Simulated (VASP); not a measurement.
SnS (space group Fm-3m): computed properties

Level of theory: r2SCAN meta-GGA, VASP's PBE PAW potentials (set 64) (plane waves; VASP).

```json
{
  "space_group": "Fm-3m (225)",
  "cell": "a = b = c = 5.806 Å, α = β = γ = 90.00°",
  "volume_per_atom": "24.47 Å^3/atom",
  "band gap (over mesh and band path)": "0.02 eV",
  "smallest direct gap (over mesh and band path)": "0.02 eV",
  "band_edge_character": "direct, L-W at 0.11 to L-W at 0.11",
  "density": "5.12 g/cm³"
}
```

```
CELL_PARAMETERS angstrom
      0.00000     2.90315     2.90315
      2.90315     0.00000     2.90315
      2.90315     2.90315     0.00000
ATOMIC_POSITIONS crystal
  Sn 0.50000 0.50000 0.50000
  S  0.00000 0.00000 0.00000
```

Unless said otherwise, spin-orbit coupling is left out, though it shifts the bands of the heavy elements here.

The structure comes from a computed database's SnS entry (Fm-3m); how it stands against other phases isn't given here. It was relaxed first. Symmetry was kept, so distortions that lower it aren't found.
